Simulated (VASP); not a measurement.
# Janus WSSe monolayer and its bilayer, part 4 of 6

What are the lattice, gap and band positions of Janus WSSe monolayer, and what does a second sheet change?

VASP 6.6.1, plane waves and PAW; the level of theory is named at each step.

So far, gap on the k-mesh (eV): step 2 (relaxing the monolayer) 1.79; step 3 (a second relaxation) 1.79; step 5 (the slab in a field, field -0.1) 1.79; step 6 (the slab in a field, field 0.1) 1.78; step 8 (a rigid stacking) 1.00.

## Step 10: A rigid stacking

Level of this step: PBE with D3(BJ), no spin polarisation; plane waves and PAW (W, S, Se) (VASP).

INCAR

```
SYSTEM = WSeS
PREC = Normal
ENCUT = 350
EDIFF = 1E-05
NELM = 120
ISMEAR = 0
SIGMA = 0.03
LREAL = .FALSE.
ALGO = Fast
GGA = PE
IVDW = 12
NBANDS = 24
LASPH = .TRUE.
LORBIT = 11
LWAVE = .FALSE.
LCHARG = .FALSE.
KPAR = 4
IDIPOL = 3
LDIPOL = .TRUE.
DIPOL = 0.5 0.5 0.499
```

POSCAR

```
WSeS
1.0
    3.2152027298      0.0000000000      0.0000000000
   -1.6076013649      2.7844472423      0.0000000000
    0.0000000000      0.0000000000     26.6201258892
W S Se
2 2 2
Direct
    0.3333333300      0.6666666700      0.3772199000
    1.0000000000      0.0000000000      0.6161392400
    0.6666666700      0.3333333300      0.3193072800
    0.3333333300      0.6666666700      0.5582266200
    0.6666666700      0.3333333300      0.4417733800
    0.3333333300      0.6666666700      0.6806927200
```

KPOINTS

```
Automatic mesh
0
Gamma
12 12 1
0 0 0
```

The projector-augmented-wave data sets are W, S and Se (PBE family, release 64).

Started as:

```bash
$ mpirun -np 4 vasp_std
```

The program printed:

```text
[... set-up lines as in an earlier step ...]
 entering main loop
       N       E                     dE             d eps       ncg     rms          rms(c)
DAV:   1     0.213306873934E+03    0.21331E+03   -0.11373E+04   920   0.876E+02
DAV:   2    -0.251866041862E+02   -0.23849E+03   -0.23264E+03  1352   0.213E+02
DAV:   3    -0.472016468386E+02   -0.22015E+02   -0.21854E+02  1208   0.730E+01
DAV:   4    -0.477217643446E+02   -0.52012E+00   -0.51795E+00  1272   0.129E+01
[...]
RMM:  18    -0.452657903792E+02   -0.26050E-04   -0.11249E-05   767   0.123E-02    0.180E-02
RMM:  19    -0.452658009603E+02   -0.10581E-04   -0.28809E-06   624   0.750E-03    0.783E-03
RMM:  20    -0.452658102711E+02   -0.93108E-05   -0.20644E-06   555   0.598E-03
   1 F= -.47569133E+02 E0= -.47569133E+02  d E =-.824278E-12
```

Run time: 12 s. Hardware: 4 MPI ranks of Intel Xeon 6975P-C (Granite Rapids), shared host; peak memory 0.87 GiB.

From OUTCAR (step 10):

```text
 Edisp (eV)   -2.30332

  Total      -0.20626    -0.20626    -0.56453     0.00000    -0.00000     0.00000
  in kB      -1.38665    -1.38665    -3.79526     0.00000    -0.00000     0.00000
  external pressure =       -2.19 kB  Pullay stress =        0.00 kB

 POSITION                                       TOTAL-FORCE (eV/Angst)
 -----------------------------------------------------------------------------------
     -0.00000      1.85630     10.04164        -0.000000     -0.000000      0.031526
      0.00000      0.00000     16.40170        -0.000000     -0.000000     -0.058283
      1.60760      0.92815      8.50000         0.000000      0.000000      0.012197
     -0.00000      1.85630     14.86006         0.000000     -0.000000      0.001715
      1.60760      0.92815     11.76006        -0.000000     -0.000000      0.023221
     -0.00000      1.85630     18.12013         0.000000      0.000000     -0.010376
 -----------------------------------------------------------------------------------
    total drift:                                0.000005      0.000004      0.000155

  FREE ENERGIE OF THE ION-ELECTRON SYSTEM (eV)
  ---------------------------------------------------
  free  energy   TOTEN  =       -47.5691334263 eV

  energy  without entropy=      -47.5691334263  energy(sigma->0) =      -47.56913343

[... 2 parts as in an earlier step ...]

[... 1 further part left out ...]
[key lines of the parts left out:]
E-fermi :   0.1929
```

Energy at zero smearing: -47.56913 eV.

## Step 11: A rigid stacking

INCAR is that of step 10.

Changes to POSCAR since step 10:

```diff
@@ -9,3 +9,3 @@
     0.3333333300      0.6666666700      0.3772199000
-    1.0000000000      0.0000000000      0.6161392400
+    0.6666666700      0.3333333300      0.6161392400
     0.6666666700      0.3333333300      0.3193072800
```

KPOINTS is that of step 10.

Started as:

```bash
$ mpirun -np 4 vasp_std
```

The program printed:

```text
[... set-up lines as in an earlier step ...]
 entering main loop
       N       E                     dE             d eps       ncg     rms          rms(c)
DAV:   1     0.213771508596E+03    0.21377E+03   -0.11377E+04   920   0.876E+02
DAV:   2    -0.251662958150E+02   -0.23894E+03   -0.23212E+03  1320   0.212E+02
DAV:   3    -0.471897736291E+02   -0.22023E+02   -0.21861E+02  1184   0.731E+01
DAV:   4    -0.477264166203E+02   -0.53664E+00   -0.53439E+00  1280   0.130E+01
[...]
RMM:  18    -0.452673112877E+02   -0.36932E-04   -0.13981E-05   778   0.140E-02    0.229E-02
RMM:  19    -0.452673255915E+02   -0.14304E-04   -0.36269E-06   639   0.884E-03    0.659E-03
RMM:  20    -0.452673333184E+02   -0.77269E-05   -0.26097E-06   595   0.638E-03
   1 F= -.47570349E+02 E0= -.47570349E+02  d E =-.130842E-16
```

The job ended after 12 s (4 MPI ranks; peak memory 0.87 GiB).

From OUTCAR (step 11):

```text
 Edisp (eV)   -2.30302

  Total      -0.26724    -0.26724    -0.50213     0.00000     0.00000     0.00000
  in kB      -1.79660    -1.79660    -3.37576     0.00000     0.00000     0.00000
  external pressure =       -2.32 kB  Pullay stress =        0.00 kB

 POSITION                                       TOTAL-FORCE (eV/Angst)
 -----------------------------------------------------------------------------------
     -0.00000      1.85630     10.04164        -0.000000      0.000000      0.025879
      1.60760      0.92815     16.40170        -0.000000      0.000000     -0.033760
      1.60760      0.92815      8.50000         0.000000     -0.000000      0.010212
     -0.00000      1.85630     14.86006         0.000000     -0.000000     -0.009614
      1.60760      0.92815     11.76006        -0.000000      0.000000      0.023215
     -0.00000      1.85630     18.12013        -0.000000      0.000000     -0.015932
 -----------------------------------------------------------------------------------
    total drift:                                0.000004      0.000006      0.000535

  FREE ENERGIE OF THE ION-ELECTRON SYSTEM (eV)
  ---------------------------------------------------
  free  energy   TOTEN  =       -47.5703489878 eV

  energy  without entropy=      -47.5703489878  energy(sigma->0) =      -47.57034899

[... 2 parts as in an earlier step ...]

[... 1 further part left out ...]
[key lines of the parts left out:]
E-fermi :   0.2378
```

Energy at zero smearing: -47.57035 eV.

## Step 12: A rigid stacking

INCAR is that of step 11.

POSCAR

```
WSeS
1.0
    3.2152027298      0.0000000000      0.0000000000
   -1.6076013649      2.7844472423      0.0000000000
    0.0000000000      0.0000000000     26.6201258892
W S Se
2 2 2
Direct
    0.3333333300      0.6666666700      0.3772199000
    0.0000000000      1.0000000000      0.6161392400
    0.6666666700      0.3333333300      0.3193072800
    0.6666666700      0.3333333300      0.5582266200
    0.6666666700      0.3333333300      0.4417733800
    0.6666666700      0.3333333300      0.6806927200
```

KPOINTS is that of step 11.

Started as:

```bash
$ mpirun -np 4 vasp_std
```

The program printed:

```text
[... set-up lines as in an earlier step ...]
 entering main loop
       N       E                     dE             d eps       ncg     rms          rms(c)
DAV:   1     0.214935024133E+03    0.21494E+03   -0.11365E+04   912   0.876E+02
DAV:   2    -0.241324536193E+02   -0.23907E+03   -0.23290E+03  1344   0.214E+02
DAV:   3    -0.469853953484E+02   -0.22853E+02   -0.22685E+02  1200   0.737E+01
DAV:   4    -0.475693107529E+02   -0.58392E+00   -0.58091E+00  1312   0.134E+01
[...]
RMM:  18    -0.450992305557E+02   -0.28715E-04   -0.11889E-05   763   0.133E-02    0.224E-02
RMM:  19    -0.450992448581E+02   -0.14302E-04   -0.35733E-06   632   0.848E-03    0.557E-03
RMM:  20    -0.450992520305E+02   -0.71724E-05   -0.18304E-06   516   0.566E-03
   1 F= -.47400625E+02 E0= -.47400625E+02  d E =-.578574E-16
```

Wall time 11 s (4 MPI ranks); peak memory 0.86 GiB; 33 s of CPU time.

Parts of OUTCAR (step 12):

```text
 Edisp (eV)   -2.30137

  Total      -0.23433    -0.23433     1.32093     0.00000    -0.00000     0.00000
  in kB      -1.57533    -1.57533     8.88041     0.00000    -0.00000     0.00000
  external pressure =        1.91 kB  Pullay stress =        0.00 kB

 POSITION                                       TOTAL-FORCE (eV/Angst)
 -----------------------------------------------------------------------------------
     -0.00000      1.85630     10.04164        -0.000000      0.000000     -0.060569
      0.00000      0.00000     16.40170        -0.000000      0.000000     -0.000726
      1.60760      0.92815      8.50000         0.000000     -0.000000      0.005211
      1.60760      0.92815     14.86006         0.000000     -0.000000      0.443882
      1.60760      0.92815     11.76006        -0.000000      0.000000     -0.386956
      1.60760      0.92815     18.12013        -0.000000      0.000000     -0.000842
 -----------------------------------------------------------------------------------
    total drift:                               -0.000025      0.000024      0.000553

  FREE ENERGIE OF THE ION-ELECTRON SYSTEM (eV)
  ---------------------------------------------------
  free  energy   TOTEN  =       -47.4006247003 eV

  energy  without entropy=      -47.4006247003  energy(sigma->0) =      -47.40062470

[... 2 parts as in an earlier step ...]

[... 1 further part left out ...]
[key lines of the parts left out:]
E-fermi :   0.3352
```

Energy at zero smearing: -47.40062 eV.

## Step 13: A rigid stacking

INCAR is that of step 12.

POSCAR

```
WSeS
1.0
    3.2152027298      0.0000000000      0.0000000000
   -1.6076013649      2.7844472423      0.0000000000
    0.0000000000      0.0000000000     26.6201258892
W S Se
2 2 2
Direct
    0.3333333300      0.6666666700      0.3772199000
    0.3333333300      0.6666666700      0.6161392400
    0.6666666700      0.3333333300      0.3193072800
    1.0000000000      0.0000000000      0.5582266200
    0.6666666700      0.3333333300      0.4417733800
    1.0000000000      0.0000000000      0.6806927200
```

KPOINTS is that of step 12.

Started as:

```bash
$ mpirun -np 4 vasp_std
```

The program printed:

```text
[... set-up lines as in an earlier step ...]
 entering main loop
       N       E                     dE             d eps       ncg     rms          rms(c)
DAV:   1     0.216388532741E+03    0.21639E+03   -0.11360E+04   912   0.876E+02
DAV:   2    -0.247990579722E+02   -0.24119E+03   -0.23515E+03  1376   0.214E+02
DAV:   3    -0.471677627985E+02   -0.22369E+02   -0.22218E+02  1216   0.735E+01
DAV:   4    -0.477012351569E+02   -0.53347E+00   -0.53148E+00  1296   0.130E+01
[...]
RMM:  19    -0.452424208755E+02   -0.13261E-04   -0.45339E-06   651   0.897E-03    0.880E-03
RMM:  20    -0.452424320001E+02   -0.11125E-04   -0.26396E-06   562   0.667E-03    0.275E-03
RMM:  21    -0.452424370365E+02   -0.50365E-05   -0.74973E-07   383   0.457E-03
   1 F= -.47545884E+02 E0= -.47545884E+02  d E =-.137097E-12
```

Wall time 12 s (4 MPI ranks); peak memory 0.87 GiB; 35 s of CPU time.

From OUTCAR (step 13):

```text
 Edisp (eV)   -2.30345

  Total      -0.12149    -0.12149    -0.41427     0.00000     0.00000    -0.00000
  in kB      -0.81679    -0.81679    -2.78506     0.00000     0.00000    -0.00000
  external pressure =       -1.47 kB  Pullay stress =        0.00 kB

 POSITION                                       TOTAL-FORCE (eV/Angst)
 -----------------------------------------------------------------------------------
     -0.00000      1.85630     10.04164         0.000000     -0.000000      0.054837
     -0.00000      1.85630     16.40170         0.000000     -0.000000     -0.064605
      1.60760      0.92815      8.50000        -0.000000      0.000000      0.002604
      0.00000      0.00000     14.86006        -0.000000     -0.000000      0.052872
      1.60760      0.92815     11.76006         0.000000     -0.000000     -0.040233
      0.00000      0.00000     18.12013         0.000000     -0.000000     -0.005475
 -----------------------------------------------------------------------------------
    total drift:                               -0.000010      0.000014      0.000046

  FREE ENERGIE OF THE ION-ELECTRON SYSTEM (eV)
  ---------------------------------------------------
  free  energy   TOTEN  =       -47.5458842165 eV

  energy  without entropy=      -47.5458842165  energy(sigma->0) =      -47.54588422

[... 2 parts as in an earlier step ...]

[... 1 further part left out ...]
[key lines of the parts left out:]
E-fermi :   0.2165
```

Energy at zero smearing: -47.54588 eV.

(Continued in part 5 of 6.)

[Lines on the potential files, build, host, timing and source positions are cut from VASP's logs without a mark.]

[Logs are printed without paths, hosts, clocks, repeated set-up lines and the standing remarks that a program may print on its own settings, such as how far it seeks lower states.]

[Hosts, paths, dates, database ids (printed as entryN), source tags and the programs' standing remarks are cut or masked in the printed files.]

[Runs that stopped without an error message from VASP are left out.]

[In band tables of VASP the shares of atoms and orbitals are scaled to a sum of 1 inside the atoms' spheres.]
